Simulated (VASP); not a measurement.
A run of VASP 6.6.1 is set up as follows.

Contents of POSCAR:

```
YbTl2BrO4
1.0
    3.8307020000      0.0000000000      0.0000000000
    0.0000000000      3.8307020000      0.0000000000
    0.0000000000      0.0000000000      9.0868330000
Br Tl O Yb
1 2 4 1
Direct
    0.0000000000      0.0000000000      0.5000000000
    0.5000000000      0.5000000000      0.7293000000
    0.5000000000      0.5000000000      0.2707000000
    0.5000000000      0.0000000000      0.8510000000
    0.0000000000      0.5000000000      0.8510000000
    0.5000000000      0.0000000000      0.1490000000
    0.0000000000      0.5000000000      0.1490000000
    0.0000000000      0.0000000000      0.0000000000
```

The input INCAR.step1:

```
PREC     = Accurate       # precision mode
ENCUT    = 520            # plane-wave cutoff, eV
ISMEAR   = -1             # smearing method
SIGMA    = 0.1            # smearing width, eV
LREAL    = False          # projectors in reciprocal space
LASPH    = True           # aspherical terms in the spheres
NELM     = 80             # most SCF steps
NBANDS   = 50             # bands
GGA      = PE             # functional
ALGO     = Normal         # electronic algorithm
EDIFF    = 1E-4           # SCF threshold, eV
LWAVE    = True           # write WAVECAR
LCHARG   = False          # write CHGCAR
```

The input INCAR.step2:

```
PREC     = Accurate       # precision mode
ENCUT    = 520            # plane-wave cutoff, eV
EDIFF    = 1E-7           # SCF threshold, eV
ISMEAR   = -1             # smearing method
SIGMA    = 0.1            # smearing width, eV
LREAL    = False          # projectors in reciprocal space
LASPH    = True           # aspherical terms in the spheres
NELM     = 80             # most SCF steps
ALGO     = Normal         # electronic algorithm
ISIF     = 2              # what is computed and relaxed
LWAVE    = False          # write WAVECAR
LCHARG   = False          # write CHGCAR
METAGGA  = R2SCAN         # meta-GGA
LMIXTAU  = True         
NBANDS   = 50             # bands
ISTART   = 1
```

The input KPOINTS:

```
regular mesh
0
Gamma
  5 5 2
```

Potentials or basis: VASP PAW PBE potentials, release 64 (Br, Tl_d, O, Yb).

Launch:

```sh
$ cat potpaw_PBE.64/Br/POTCAR potpaw_PBE.64/Tl_d/POTCAR potpaw_PBE.64/O/POTCAR potpaw_PBE.64/Yb/POTCAR > POTCAR
$ cp INCAR.step1 INCAR
$ mpirun -np 1 vasp_std > vasp.out
$ cp INCAR.step2 INCAR
$ mpirun -np 1 vasp_std > vasp.out
```

Question: What does it give for the pressure?

Answer: 0.5 GPa.

Question: Estimate the largest force.

Answer: 0.514 eV/Å.

Forces on the atoms (eV/Å):
```
Br   0.000  0.000  0.000
Tl   0.000  0.000  0.514
Tl   0.000  0.000 -0.514
O    0.000  0.000 -0.109
O    0.000  0.000 -0.109
O    0.000  0.000  0.109
O    0.000  0.000  0.109
Yb   0.000  0.000  0.000
```

Caveat: the PAW data sets were made with another functional, which shifts forces and pressure a little; an odd number of electrons without spin polarisation forces a metal; a magnetic or distorted state may lie lower; without U or exact exchange the f levels are misplaced, which can close gaps and shift moments and volumes. Spin polarisation is off, so any magnetic state and its effect on volume and gap are missing.

The r2SCAN single point behind this (8 atoms in its input) took 13 min on one MPI rank of AMD EPYC 9R45 (Zen 5). The host was shared with other jobs, which can slow a run.
